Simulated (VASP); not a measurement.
Set up this calculation in VASP 6.6.1, as the native input.

- Task: single point
- Functional: PBE
- Potentials or basis: VASP PAW PBE potentials, release 64 (V_sv, Si)
- Cutoff: 520 eV
- k mesh: 7 × 7 × 4
- Occupations: gaussian, width 0.0128 eV
- Spin: no spin polarisation
- Dipole correction: no
- Further INCAR settings: ALGO = Fast; EDIFF = 1e-07; NBANDS = 36

The structure of V3Si4 lies in POSCAR:

```
V3Si4
1.0
    0.0000000000      3.0962650000      0.0000000000
    5.9429990000     -1.5481330000      0.0000000000
    2.3968130000      0.0000000000     -4.9891100000
V Si
3 4
Direct
    0.7440000000      0.4880000000      0.3030000000
    0.2560000000      0.5120000000      0.6970000000
    0.0000000000      0.0000000000      0.0000000000
    0.1130000000      0.2260000000      0.5470000000
    0.8870000000      0.7740000000      0.4530000000
    0.6400000000      0.2800000000      0.0280000000
    0.3600000000      0.7200000000      0.9720000000
```

The cell was built by a generator and needn't be a form met in nature.

The input as run:

INCAR

```
SYSTEM = V3Si4
ALGO = Fast
EDIFF = 1E-7
ENCUT = 520
GGA = PE
ISIF = 2
ISMEAR = 0
LASPH = .TRUE.
LCHARG = .FALSE.
LREAL = .FALSE.
LWAVE = .FALSE.
NBANDS = 36
NELM = 80
PREC = Accurate
SIGMA = 0.0128
```

KPOINTS

```
k-points
0
G
  7 7 4
  0 0 0
```

Potentials or basis: VASP PAW PBE potentials, release 64 (V_sv, Si).

Launch:

```console
$ cat potpaw_PBE.64/V_sv/POTCAR potpaw_PBE.64/Si/POTCAR > POTCAR
$ mpirun -np 1 vasp_std > vasp.out
```

Results of the run:

```json
{
  "Pressure": "43.6 GPa",
  "Largest force": "5.007 eV/Å",
  "Band gap on the k mesh": "none (metal or under the smearing width)"
}
```

Caveat: the pressure on the cell as given is tens of GPa; forces of over 1 eV/Å show positions far from the minimum, so gaps and moduli don't describe the material at rest.

Wall time 5.5 min on 1 thread of AMD EPYC 7R13 Processor (Zen 3), with other jobs on the host, peak memory 0.27 GiB.
